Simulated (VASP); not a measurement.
Computed with LDA (Ceperley-Alder, Perdew-Zunger), VASP's LDA PAW potentials (set 64) (plane waves; VASP).

A VASP calculation is set up with these files.

INCAR:
```
SYSTEM = K2S
PREC = Accurate
ENCUT = 400
EDIFF = 1E-6
NELM = 100
ALGO = Normal
LREAL = .FALSE.
LASPH = .TRUE.
ISMEAR = 0
SIGMA = 0.05
LWAVE = .FALSE.
LCHARG = .FALSE.
IBRION = 2
ISIF = 3
NSW = 60
EDIFFG = -0.02
```

### POSCAR
```
K2S
1.0
  0.0000000000   3.6013752382   3.6013752382
  3.6013752382   0.0000000000   3.6013752382
  3.6013752382   3.6013752382   0.0000000000
K S
2 1
Direct
  0.7500000000   0.7500000000   0.7500000000
  0.2500000000   0.2500000000   0.2500000000
  0.0000000000   0.0000000000   0.0000000000
```

File KPOINTS:
```
Automatic mesh
0
Gamma
5 5 5
0 0 0
```

POTCAR, in this order: K_sv S (LDA.64 set). Program: vasp_std.

What VASP printed:

File OSZICAR:
```
       N       E                     dE             d eps       ncg     rms          rms(c)
DAV:   1     0.142216117317E+03    0.14222E+03   -0.99368E+03   320   0.108E+03
DAV:   2     0.136540295107E+01   -0.14085E+03   -0.13909E+03   344   0.338E+02
DAV:   3    -0.115265060624E+02   -0.12892E+02   -0.12873E+02   616   0.777E+01
DAV:   4    -0.117883851042E+02   -0.26188E+00   -0.26183E+00   464   0.102E+01
DAV:   5    -0.117982257379E+02   -0.98406E-02   -0.98406E-02   536   0.134E+00    0.600E+00
DAV:   6    -0.105130758051E+02    0.12851E+01   -0.40676E+00   336   0.914E+00    0.512E+00
DAV:   7    -0.104230101238E+02    0.90066E-01   -0.96869E-01   416   0.394E+00    0.424E+00
DAV:   8    -0.104188247117E+02    0.41854E-02   -0.26529E-01   352   0.252E+00    0.753E-01
DAV:   9    -0.104054890723E+02    0.13336E-01   -0.80687E-02   360   0.102E+00    0.494E-01
DAV:  10    -0.104069060934E+02   -0.14170E-02   -0.46992E-03   400   0.363E-01    0.117E-01
DAV:  11    -0.104068742251E+02    0.31868E-04   -0.67426E-04   488   0.942E-02    0.102E-01
DAV:  12    -0.104069013699E+02   -0.27145E-04   -0.90875E-05   400   0.569E-02    0.469E-02
DAV:  13    -0.104069003372E+02    0.10327E-05   -0.46783E-06   504   0.121E-02    0.198E-02
DAV:  14    -0.104069004909E+02   -0.15363E-06   -0.29728E-06   304   0.127E-02
   1 F= -.10406900E+02 E0= -.10406900E+02  d E =-.104069E+02
```

**OUTCAR**
```
------------------------ aborting loop because EDIFF is reached ----------------------------------------
  FORCE on cell =-STRESS in cart. coord.  units (eV):
  Direction    XX          YY          ZZ          XY          YZ          ZX
  --------------------------------------------------------------------------------------
  Total       -0.0107883     -0.0107883     -0.0107883     -0.0000000      0.0000000      0.0000000
  in kB       -0.1850234     -0.1850234     -0.1850234     -0.0000000      0.0000000      0.0000000
  external PRESSURE =      -0.1850234 kB  Pullay stress =       0.0000000 kB
  volume of cell :       93.42
      direct lattice vectors                 reciprocal lattice vectors
     0.000000000  3.601375238  3.601375238    -0.138835852  0.138835852  0.138835852
     3.601375238  0.000000000  3.601375238     0.138835852 -0.138835852  0.138835852
     3.601375238  3.601375238  0.000000000     0.138835852  0.138835852 -0.138835852
  FREE ENERGIE OF THE ION-ELECTRON SYSTEM (eV)
  ---------------------------------------------------
  free  energy   TOTEN  =       -10.4069004909 eV

  energy  without entropy=      -10.4069004909  energy(sigma->0) =      -10.40690049

 reached required accuracy - stopping structural energy minimisation
```
(Selected blocks of OUTCAR.)

The structure comes from a computed database's K2S entry (Fm-3m); how it stands against other phases isn't given here. It was relaxed first, which changed the volume by -8 %. The start is the result of an earlier pass.
